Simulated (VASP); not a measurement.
OSZICAR of a VASP run on PtSe2 (atoms displaced from the space group 164 structure):

OSZICAR:
```
       N       E                     dE             d eps       ncg     rms          rms(c)
DAV:   1     0.114256208989E+03    0.11426E+03   -0.94838E+03  2304   0.118E+03
DAV:   2    -0.990845417782E+01   -0.12416E+03   -0.12151E+03  2883   0.226E+02
DAV:   3    -0.150924248421E+02   -0.51840E+01   -0.51610E+01  2889   0.499E+01
DAV:   4    -0.151405182578E+02   -0.48093E-01   -0.48080E-01  2707   0.519E+00
DAV:   5    -0.151412198535E+02   -0.70160E-03   -0.70157E-03  2996   0.597E-01    0.121E+01
DAV:   6    -0.145189829000E+02    0.62224E+00   -0.51668E+00  2308   0.229E+01    0.700E+00
DAV:   7    -0.143170850505E+02    0.20190E+00   -0.97204E-01  2350   0.105E+01    0.351E+00
DAV:   8    -0.143000610657E+02    0.17024E-01   -0.72419E-02  2623   0.190E+00    0.811E-01
DAV:   9    -0.142960909804E+02    0.39701E-02   -0.12789E-02  2609   0.123E+00    0.199E-01
DAV:  10    -0.142963944299E+02   -0.30345E-03   -0.19061E-03  2777   0.313E-01    0.529E-02
DAV:  11    -0.142964093410E+02   -0.14911E-04   -0.63748E-05  2973   0.786E-02    0.263E-02
DAV:  12    -0.142964186673E+02   -0.93264E-05   -0.26696E-05  2630   0.381E-02    0.281E-03
DAV:  13    -0.142964192831E+02   -0.61573E-06   -0.13858E-06  2966   0.844E-03    0.131E-03
DAV:  14    -0.142964195339E+02   -0.25085E-06   -0.19408E-07  2341   0.309E-03    0.835E-04
DAV:  15    -0.142964196953E+02   -0.16140E-06   -0.43917E-08  2093   0.153E-03    0.179E-04
DAV:  16    -0.142964196896E+02    0.57489E-08   -0.44909E-09  1490   0.588E-04
   1 F= -.14296420E+02 E0= -.14296420E+02  d E =-.544437E-12
```

Task: Which electronic solver shows in the log?

Result: It is blocked Davidson (ALGO = Normal, or the opening steps of other solvers). The INCAR had ALGO = Normal.

Task: Can the final energy be trusted as converged?

Result: Self-consistency was reached. It stopped with EDIFF = 1E-7, NELM = 100 (PBE GGA, plane waves, VASP's PBE PAW potentials (set 64)). Without a dispersion term in the relaxation, distances and binding between the weakly bound layers, chains or molecules are unreliable, and so is what depends on them.

The compound is PtSe2 in the 1T layered structure. This cell was strained or had an atom moved on purpose.
